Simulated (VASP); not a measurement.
All values below come from PBE GGA with D4 dispersion, VASP's PBE PAW potentials (set 64) (plane waves; VASP).

A VASP calculation is set up with these files.

POSCAR:
```
NbN
4.3875210
  0.0000000000   0.4999999805   0.4999999805
  0.4999999805   0.0000000000   0.4999999805
  0.4999999805   0.4999999805   0.0000000000
Nb N
1 1
Cart
  0.0000000000   0.0000000000   0.0000000000
  0.4999999805   0.4999999805   0.4999999805
```

**KPOINTS**
```
Automatic mesh
0
Gamma
14 14 14
0 0 0
```

### INCAR
```
ALGO = Normal
EDIFF = 1E-7
ENCUT = 520
GGA = PE
ISIF = 2
ISMEAR = 1
IVDW = 13
LASPH = .TRUE.
LCHARG = .FALSE.
LMAXMIX = 4
LREAL = .FALSE.
LWAVE = .FALSE.
NELM = 100
PREC = Accurate
SIGMA = 0.1
SYSTEM = NbN
```

POTCAR, in this order: Nb_sv N (PBE.64 set). Program: vasp_std.

The resulting files:

**OSZICAR**
```
       N       E                     dE             d eps       ncg     rms          rms(c)
DAV:   1     0.167512689875E+03    0.16751E+03   -0.10524E+04  2712   0.146E+03
DAV:   2    -0.140387112521E+02   -0.18155E+03   -0.17535E+03  3149   0.503E+02
DAV:   3    -0.234597207632E+02   -0.94210E+01   -0.90526E+01  3844   0.977E+01
DAV:   4    -0.239630605449E+02   -0.50334E+00   -0.50090E+00  3999   0.224E+01
DAV:   5    -0.239806001679E+02   -0.17540E-01   -0.17524E-01  4045   0.324E+00    0.129E+01
DAV:   6    -0.206744475516E+02    0.33062E+01   -0.15680E+01  4319   0.385E+01    0.460E+00
DAV:   7    -0.205374957345E+02    0.13695E+00   -0.80085E-01  3873   0.101E+01    0.277E+00
DAV:   8    -0.205262719295E+02    0.11224E-01   -0.17345E-01  3747   0.454E+00    0.829E-01
DAV:   9    -0.205227253041E+02    0.35466E-02   -0.34603E-02  3760   0.188E+00    0.458E-01
DAV:  10    -0.205228615596E+02   -0.13626E-03   -0.21435E-03  3907   0.599E-01    0.164E-01
DAV:  11    -0.205227624753E+02    0.99084E-04   -0.66455E-04  3514   0.266E-01    0.370E-02
DAV:  12    -0.205227614028E+02    0.10724E-05   -0.34186E-05  3711   0.712E-02    0.945E-03
DAV:  13    -0.205227618989E+02   -0.49601E-06   -0.21436E-06  4498   0.208E-02    0.791E-03
DAV:  14    -0.205227622883E+02   -0.38944E-06   -0.24496E-07  2532   0.708E-03    0.115E-03
DAV:  15    -0.205227623147E+02   -0.26457E-07   -0.45293E-08  1732   0.354E-03
   1 F= -.21266872E+02 E0= -.21266639E+02  d E =-.698595E-03
```

**OUTCAR**
```
------------------------ aborting loop because EDIFF is reached ----------------------------------------
  Edisp (eV):   -0.74411
  FORCE on cell =-STRESS in cart. coord.  units (eV):
  Direction    XX          YY          ZZ          XY          YZ          ZX
  --------------------------------------------------------------------------------------
  Total       0.01982     0.01982     0.01982     0.00000     0.00000     0.00000
  in kB       1.50401     1.50401     1.50401     0.00000     0.00000     0.00000
  external pressure =        1.50 kB  Pullay stress =        0.00 kB
  volume of cell :       21.12
      direct lattice vectors                 reciprocal lattice vectors
     0.000000000  2.193760414  2.193760414    -0.227919146  0.227919146  0.227919146
     2.193760414  0.000000000  2.193760414     0.227919146 -0.227919146  0.227919146
     2.193760414  2.193760414  0.000000000     0.227919146  0.227919146 -0.227919146
  FREE ENERGIE OF THE ION-ELECTRON SYSTEM (eV)
  ---------------------------------------------------
  free  energy   TOTEN  =       -21.2668722352 eV

  energy  without entropy=      -21.2661736407  energy(sigma->0) =      -21.26663937
```
(Selected blocks of OUTCAR.)

The compound is NbN in the rock salt structure, the cubic δ form, which competes with hexagonal ones. It was relaxed first. VASP warned that the highest band is occupied, so more bands are needed.
